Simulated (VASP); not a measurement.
OSZICAR of a VASP run on EuS (rock salt):

File OSZICAR:
```
       N       E                     dE             d eps       ncg     rms          rms(c)
DAV:   1     0.602001583958E+02    0.60200E+02   -0.51319E+03   810   0.915E+02
DAV:   2    -0.553680118657E+01   -0.65737E+02   -0.62089E+02  1211   0.275E+02
DAV:   3    -0.108318380382E+02   -0.52950E+01   -0.52447E+01  1275   0.590E+01
DAV:   4    -0.109138646826E+02   -0.82027E-01   -0.81868E-01  1174   0.628E+00
DAV:   5    -0.109159986826E+02   -0.21340E-02   -0.21329E-02  1282   0.876E-01    0.137E+01
DAV:   6    -0.106189256242E+02    0.29707E+00   -0.89441E-01  1249   0.564E+00    0.959E+00
DAV:   7    -0.106340617850E+02   -0.15136E-01   -0.17282E-01  1324   0.277E+00    0.315E+00
DAV:   8    -0.106367375359E+02   -0.26758E-02   -0.23722E-02  1212   0.105E+00    0.129E-01
DAV:   9    -0.106370961634E+02   -0.35863E-03   -0.75436E-04  1022   0.235E-01    0.119E-01
DAV:  10    -0.106374191971E+02   -0.32303E-03   -0.48896E-04   983   0.166E-01    0.757E-02
DAV:  11    -0.106374083709E+02    0.10826E-04   -0.75219E-05  1276   0.569E-02    0.214E-02
DAV:  12    -0.106374093950E+02   -0.10241E-05   -0.30712E-06   968   0.149E-02    0.110E-02
DAV:  13    -0.106374094072E+02   -0.12202E-07   -0.82325E-07  1324   0.771E-03
   1 F= -.10637409E+02 E0= -.10637409E+02  d E =0.000000E+00
```

### Question
Which electronic solver shows in the log?

### Answer
It is blocked Davidson (ALGO = Normal, or the opening steps of other solvers). The INCAR had ALGO = Normal.

### Question
Can the final energy be trusted as converged?

### Answer
The calculation finished and met its thresholds. It stopped with EDIFF = 1E-7, NELM = 100 (PBE GGA, plane waves, VASP's PBE PAW potentials (set 64)). The 4f electrons are frozen in the core of the lanthanide potential, so 4f levels, which can set the real gap, and their magnetism are missing.

The compound is EuS in the rock salt structure. It was relaxed first.
